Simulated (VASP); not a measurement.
# Ni5C2 in VASP: further runs

One slab, Ni5C2, is run at these levels: r2SCAN+rVV10, SCAN+rVV10; tasks: single point.

Everything below comes from runs of VASP 6.6.1. Logs are shortened: lines on timing, memory, paths and dates and some standing lists are left out, and cuts for length are marked.

**1. The slab as given**

The cell holds a slab with vacuum, 7 atoms: a = 2.492 Å, b = 2.492 Å, c = 23.336 Å, α = 90.00°, β = 90.00°, γ = 120.00°.

The cell was built by a generator and needn't be a form met in nature.

**2. Single point, r2SCAN+rVV10, collinear spin, ferromagnetic start**

The input, INCAR:

```
SYSTEM = Ni5C2
ALGO     = Normal         ! electronic algorithm
BPARAM   = 11.95        
CPARAM   = 0.0093       
EDIFF    = 1E-7           ! SCF threshold, eV
ENCUT    = 520            ! plane-wave cutoff, eV
ISIF     = 2              ! what is computed and relaxed
ISMEAR   = -1             ! smearing method
ISPIN    = 2              ! spin polarisation
IVDW_NL  = 2            
LASPH    = .True.         ! aspherical terms in the spheres
LCHARG   = .False.        ! write CHGCAR
LMAXMIX  = 4              ! l up to which the mixer works
LMIXTAU  = .True.       
LORBIT   = 11             ! projections on sites
LREAL    = .False.        ! projectors in reciprocal space
LUSE_VDW = .True.       
LWAVE    = .False.        ! write WAVECAR
MAGMOM   = 1 1 1 1 1 0 0  ! initial moments
METAGGA  = R2SCAN         ! meta-GGA
NBANDS   = 42             ! bands
NELM     = 120            ! most SCF steps
PREC     = Accurate       ! precision mode
SIGMA    = 0.05           ! smearing width, eV
```

The input, KPOINTS:

```
k-points
0
Gamma
  12 12 1
  0 0 0
```

The input, POSCAR:

```
Ni5C2
1.0
    2.4920000000      0.0000000000      0.0000000000
   -1.2460000000      2.1581353062      0.0000000000
    0.0000000000      0.0000000000     23.3360000000
Ni C
5 2
Direct
    0.0000000000      0.0000000000      0.2785395955
    0.3333333333      0.6666666667      0.3657010627
    0.6666666667      0.3333333333      0.4528625300
    0.0000000000      0.0000000000      0.5400239973
    0.3333333333      0.6666666667      0.6271854645
    0.3333333333      0.6666666667      0.7214604045
    0.6666666667      0.3333333333      0.7214604045
```

Potentials or basis: VASP PAW PBE potentials, release 64 (Ni, C).

Launch:

```console
cat potpaw_PBE.64/Ni/POTCAR potpaw_PBE.64/C/POTCAR > POTCAR
mpirun -np 1 vasp_std > vasp.out
```

OUTCAR:

```text
SYSTEM = Ni5C2
   BPARAM = 11.95
   EDIFF = 1E-7
   ENCUT = 520
   ISIF = 2
   ISMEAR = -1
   ISPIN = 2
   IVDW_NL = 2
   LASPH = .True.
   LORBIT = 11
   LREAL = .False.
   METAGGA = R2SCAN
   NELM = 120
   PREC = Accurate

 ion  position               nearest neighbor table
   1  0.000  0.000  0.279-   2 2.49   2 2.49   2 2.49
   2  0.333  0.667  0.366-   1 2.49   1 2.49   1 2.49   3 2.49   3 2.49   3 2.49
   3  0.667  0.333  0.453-   2 2.49   4 2.49   2 2.49   4 2.49   4 2.49   2 2.49
   4  0.000  0.000  0.540-   5 2.49   5 2.49   5 2.49   3 2.49   3 2.49   3 2.49
   5  0.333  0.667  0.627-   6 2.20   4 2.49   4 2.49   4 2.49
   6  0.333  0.667  0.721-   7 1.44   7 1.44   7 1.44   5 2.20
   7  0.667  0.333  0.721-   6 1.44   6 1.44   6 1.44

  LATTYP: Found a hexagonal cell.
 ALAT       =     2.4920000000
 C/A-ratio  =     9.3643659711

  Lattice vectors:

 A1 = (   2.4920000000,   0.0000000000,   0.0000000000)
 A2 = (  -1.2460000000,   2.1581353062,   0.0000000000)
 A3 = (   0.0000000000,   0.0000000000,  23.3360000000)

Analysis of symmetry for initial positions (statically):
=====================================================================
 Subroutine PRICEL returns:
 Original cell was already a primitive cell.

 Routine SETGRP: Setting up the symmetry group for a
 hexagonal supercell.

 Subroutine GETGRP returns: Found  6 space group operations
 (whereof  6 operations were pure point group operations)
 out of a pool of 24 trial point group operations.

The static configuration has the point symmetry C_3v.

Analysis of symmetry for dynamics (positions and initial velocities):
=====================================================================
 Subroutine PRICEL returns:
 Original cell was already a primitive cell.

 Routine SETGRP: Setting up the symmetry group for a
 hexagonal supercell.

 Subroutine GETGRP returns: Found  6 space group operations
 (whereof  6 operations were pure point group operations)
 out of a pool of 24 trial point group operations.

The dynamic configuration has the point symmetry C_3v.

Analysis of structural, dynamic, and magnetic symmetry:
=====================================================================
 Subroutine PRICEL returns:
 Original cell was already a primitive cell.

 Routine SETGRP: Setting up the symmetry group for a
 hexagonal supercell.

 Subroutine GETGRP returns: Found  6 space group operations
 (whereof  6 operations were pure point group operations)
 out of a pool of 24 trial point group operations.

The overall configuration has the point symmetry C_3v.

 Subroutine INISYM returns: Found  6 space group operations
 (whereof  6 operations are pure point group operations),
 and found     1 'primitive' translations

----------------------------------------------------------------------------------------

                                     Primitive cell

  volume of cell :     125.5027

  direct lattice vectors                    reciprocal lattice vectors
     2.492000000  0.000000000  0.000000000     0.401284109  0.231681488  0.000000000
    -1.246000000  2.158135306  0.000000000     0.000000000  0.463362977  0.000000000
     0.000000000  0.000000000 23.336000000     0.000000000  0.000000000  0.042852245

  length of vectors
     2.492000000  2.492000000 23.336000000     0.463362977  0.463362977  0.042852245

  position of ions in fractional coordinates (direct lattice)
     0.000000000  0.000000000  0.278539595
     0.333333333  0.666666667  0.365701063
     0.666666667  0.333333333  0.452862530
     0.000000000  0.000000000  0.540023997
     0.333333333  0.666666667  0.627185465
     0.333333333  0.666666667  0.721460405
     0.666666667  0.333333333  0.721460405

  ion indices of the primitive-cell ions
   primitive index   ion index
                 1           1
                 2           2
                 3           3
[... 37 lines left out ...]
  0.333333  0.000000  0.000000      6.000000
  0.416667  0.000000  0.000000      6.000000
[... 11 lines left out ...]
  0.333333  0.250000  0.000000     12.000000
  0.333333  0.333333  0.000000      2.000000
   k-points           NKPTS =     19   k-points in BZ     NKDIM =     19   number of bands    NBANDS=     42
   number of dos      NEDOS =    301   number of ions     NIONS =      7
   total plane-waves  NPLWV =  72000
   dimension x,y,z NGX =    20 NGY =   20 NGZ =  180
   dimension x,y,z NGXF=    40 NGYF=   40 NGZF=  360
   ions per type =               5   2
   NGX,Y,Z   is equivalent  to a cutoff of  13.34, 13.34, 12.82 a.u.
   NGXF,Y,Z  is equivalent  to a cutoff of  26.68, 26.68, 25.65 a.u.
 SYSTEM =  Ni5C2
   PREC   = accura    normal or accurate (medium, high low for compatibility)
   ISTART =      0    job   : 0-new  1-cont  2-samecut
   ICHARG =      2    charge: 1-file 2-atom 10-const
   ISPIN  =      2    spin polarized calculation?
   LNONCOLLINEAR =      F non collinear calculations
   LSORBIT =      F    spin-orbit coupling
   LASPH  =      T    aspherical Exc in radial PAW
   ENCUT  =  520.0 eV  38.22 Ry    6.18 a.u.   4.63  4.63 43.39*2*pi/ulx,y,z
   NELM   =    120;   NELMIN=  2; NELMDL= -5     # of ELM steps
   EDIFF  = 0.1E-06   stopping-criterion for ELM
   LREAL  =      F    real-space projection
   EDIFFG = 0.1E-05   stopping-criterion for IOM
   NSW    =      0    number of steps for IOM
   IBRION =     -1    ionic relax: 0-MD 1-quasi-New 2-CG
   NFREE  =      0    steps in history (QN), initial steepest desc. (CG)
   ISIF   =      2    stress and relaxation
   ISYM   =      2    0-nonsym 1-usesym 2-fastsym
   POTIM  = 0.5000    time-step for ionic-motion
   TEBEG  =    0.0;   TEEND  =   0.0 temperature during run
   PSTRESS=    0.0 pullay stress
   NELECT =      58.0000    total number of electrons
   NUPDOWN=      -1.0000    fix difference up-down
   EMIN   =  10.00;   EMAX   =-10.00  energy-range for DOS
   EFERMI =   0.00;   METHOD = LEGACY
   ISMEAR =    -1;   SIGMA  =   0.05  broadening in eV -4-tet -1-fermi 0-gaus
   EFERMI_NEDOS =   21; number of points for ismear=-14 and -15
   IALGO  =     38    algorithm
   IMIX   =      4    mixing-type and parameters
     AMIX     =   0.40;   BMIX     =  1.00
     AMIX_MAG =   1.60;   BMIX_MAG =  1.00
  volume/ion in A,a.u.               =      17.93       120.99
  Fermi-wavevector in a.u.,A,eV,Ry     =   1.265707  2.391839 21.796720  1.602014
  Thomas-Fermi vector in A             =   2.398946
   LORBIT       =     11    0 simple, 1 ext, 2 COOP (PROOUT), +10 PAW based schemes
   METAGGA = R2SCAN    functional components
   LHFCALC =     F    Hartree Fock is set to
   AEXX    =    0.0000 exact exchange contribution
   IVDW_NL    =     2    kernel type
   BPARAM     =11.9500
   IVDW    =     0    specifies the selected vdW correction
   LEPSILON=     F    determine dielectric tensor
   LRPA    =     F    only Hartree local field effects (RPA)
 spin polarized calculation
  energy-cutoff  :      520.00
  volume of cell :      125.50
 maximum number of plane-waves:      3416
 NGX is ok and might be reduce to    20
   NGX =  9   NGY =  9   NGZ = 87

 number of electron      58.0000006 magnetization       3.7250270

 Free energy of the ion-electron system (eV)
  ---------------------------------------------------
  ext. energy  EPLUGINS =         0.00000000
  ---------------------------------------------------
  free energy    TOTEN  =       -76.69217212 eV

  energy without entropy =      -76.65998340  energy(sigma->0) =      -76.67607776

 E-fermi :   3.0903     XC(G=0):  -8.2725

 val. band max:        3.0857943997   @ k =   0.0000   0.0000   0.0000
 cond. band min:       3.0924602734   @ k =   0.0833  -0.0000   0.0000
 fundamental gap:      0.0066658737
 Fermi energy:         3.0902829905

 spin component 1

 k-point     1 :       0.0000    0.0000    0.0000
  band No.  band energies     occupation
      1     -18.7201      1.00000
      2      -7.0450      1.00000
      3      -5.9115      1.00000
      4      -4.8848      1.00000
      5      -3.4719      1.00000
      6      -2.4523      1.00000
[... 825 lines left out ...]
     40      11.3621      0.00000
     41      12.5290      0.00000
 Fermi energy:         3.0902829905

 spin component 2

 k-point     1 :       0.0000    0.0000    0.0000
  band No.  band energies     occupation
      1     -18.7170      1.00000
      2      -7.1141      1.00000
      3      -6.1594      1.00000
      4      -5.1110      1.00000
      5      -3.5883      1.00000
      6      -2.2630      1.00000
[... 825 lines left out ...]
     40      11.6319      0.00000
     41      12.9634      0.00000
 [bands above 41 left out]

------------------------ aborting loop because EDIFF is reached ----------------------------------------

  FORCE on cell =-STRESS in cart. coord.  units (eV):
  Direction    XX          YY          ZZ          XY          YZ          ZX
  --------------------------------------------------------------------------------------
  -------------------------------------------------------------------------------------
  Total       -3.7305520     -3.7305520     -2.9757203      0.0000000      0.0000000      0.0000000
  in kB      -47.6245135    -47.6245135    -37.9882748      0.0000000      0.0000000      0.0000000
  external PRESSURE =     -44.4124339 kB  Pullay stress =       0.0000000 kB

 VOLUME and BASIS-vectors are now :
 -----------------------------------------------------------------------------
  energy-cutoff  :      520.00
  volume of cell :      125.50
      direct lattice vectors                 reciprocal lattice vectors
     2.492000000  0.000000000  0.000000000     0.401284109  0.231681488  0.000000000
    -1.246000000  2.158135306  0.000000000     0.000000000  0.463362977  0.000000000
     0.000000000  0.000000000 23.336000000     0.000000000  0.000000000  0.042852245

 POSITION                                       TOTAL-FORCE (eV/Angst)
 -----------------------------------------------------------------------------------
      0.00000      0.00000      6.50000        -0.000000     -0.000000      0.388698
     -0.00000      1.43876      8.53400        -0.000000      0.000000     -0.159869
      1.24600      0.71938     10.56800        -0.000000     -0.000000      0.006581
      0.00000      0.00000     12.60200         0.000000     -0.000000      0.141850
     -0.00000      1.43876     14.63600         0.000000     -0.000000     -0.242438
     -0.00000      1.43876     16.83600        -0.000000     -0.000000     -0.043355
      1.24600      0.71938     16.83600         0.000000     -0.000000     -0.091469
 -----------------------------------------------------------------------------------
    total drift:                                0.000002     -0.000002     -0.042707

  FREE ENERGIE OF THE ION-ELECTRON SYSTEM (eV)
  ---------------------------------------------------
  free  energy   TOTEN  =       -76.6921721184 eV

  energy  without entropy=      -76.6599833999  energy(sigma->0) =      -76.67607776

 total charge

# of ion       s       p       d       tot
------------------------------------------
    1        0.505   0.400   8.293   9.198
    2        0.509   0.518   8.287   9.314
    3        0.512   0.514   8.322   9.347
    4        0.509   0.527   8.276   9.311
    5        0.482   0.470   8.378   9.329
    6        0.863   1.775   0.000   2.639
    7        0.869   1.735   0.000   2.604
--------------------------------------------------
tot          4.249   5.938  41.554  51.741

 magnetization (x)

# of ion       s       p       d       tot
------------------------------------------
    1       -0.006  -0.038   0.861   0.818
    2       -0.007  -0.045   0.888   0.836
    3       -0.012  -0.047   0.748   0.689
    4       -0.007  -0.039   0.883   0.838
    5       -0.010  -0.040   0.716   0.665
    6       -0.003  -0.035   0.000  -0.039
    7        0.005   0.037   0.000   0.041
--------------------------------------------------
tot         -0.041  -0.207   4.096   3.848
```

Run time: 37 min. Hardware: 1 thread of Intel Xeon 6975P-C (Granite Rapids), shared host; peak memory 0.71 GiB.

What came out:

| Quantity | Value |
| --- | --- |
| Free energy | -76.6922 eV |
| Largest force | 0.389 eV/Å |
| Band gap on the k mesh | none (metal or under the smearing width) |
| Net moment | 3.73 μB per cell |
| Site moments | Ni +0.82, +0.84, +0.69, +0.67; C -0.04, +0.04 μB |
| Valence electrons inside the program's atomic spheres | Ni 9.20, 9.31, 9.35, 9.33; C 2.64, 2.60 |

Forces on the atoms (eV/Å):
```
Ni   0.000  0.000  0.389
Ni   0.000  0.000 -0.160
Ni   0.000  0.000  0.007
Ni   0.000  0.000  0.142
Ni   0.000  0.000 -0.242
C    0.000  0.000 -0.043
C    0.000  0.000 -0.091
```

Caveat: the PAW data sets were made with another functional, which shifts forces and pressure a little.

(Continued in part 2 of 2.)
